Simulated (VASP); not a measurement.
Computed with PBE GGA, VASP's PBE PAW potentials (set 64) (plane waves; VASP 6.6.1).

The input files of a VASP run:

INCAR:
```
LMAXMIX=4   # l cut-off of mixed one-centre charges
NELMIN=4
ALGO=Normal   # blocked Davidson
LREAL=F
LASPH=T
LCHARG=F
LWAVE=F
NELM=100   # most electronic steps
EDIFF=1E-6   # SCF stop (eV)
SIGMA=0.05   # width (eV)
SYSTEM=MoSe2 bilayer
ENCUT=400
LVHAR=T
ISMEAR=0   # Gaussian
PREC=Normal
GGA=PE   # PBE
LORBIT=11   # lm-projected
```

### POSCAR
```
MoSe2 bilayer
58.8609950
  0.0564150950   0.0000000000   0.0000000000
 -0.0282075475   0.0488569090   0.0000000000
  0.0000000000   0.0000000000   0.5000000005
Mo Se
2 4
direct
  0.6666670000   0.3333330000   0.3746373106
  0.3333330000   0.6666670000   0.6253626894
  0.3333330000   0.6666670000   0.4313918673
  0.3333330000   0.6666670000   0.3178562427
  0.6666670000   0.3333330000   0.6821437573
  0.6666670000   0.3333330000   0.5686081327
```

File KPOINTS:
```
Automatic mesh
0
Gamma
12 12 1
0 0 0
```

POTCAR, in this order: Mo_sv Se (PBE.64 set). Program: vasp_std. Read from the step before: WAVECAR.

Estimate the energy per atom (σ→0).

The energy per atom (σ→0) is -6.663 eV/atom.

### OSZICAR
```
       N       E                     dE             d eps       ncg     rms          rms(c)
DAV:   1    -0.399774353717E+02   -0.39977E+02   -0.18024E-03  1387   0.396E-01    0.789E-03
DAV:   2    -0.399774285579E+02    0.68138E-05   -0.48404E-05  1592   0.464E-02    0.311E-03
DAV:   3    -0.399774286547E+02   -0.96788E-07   -0.28523E-06  1056   0.114E-02    0.166E-03
DAV:   4    -0.399774287138E+02   -0.59158E-07   -0.64370E-07   765   0.423E-03
   1 F= -.39977429E+02 E0= -.39977429E+02  d E =-.586651E-16
```

The cell is a sheet with vacuum, built from MoSe2 (2H layered).
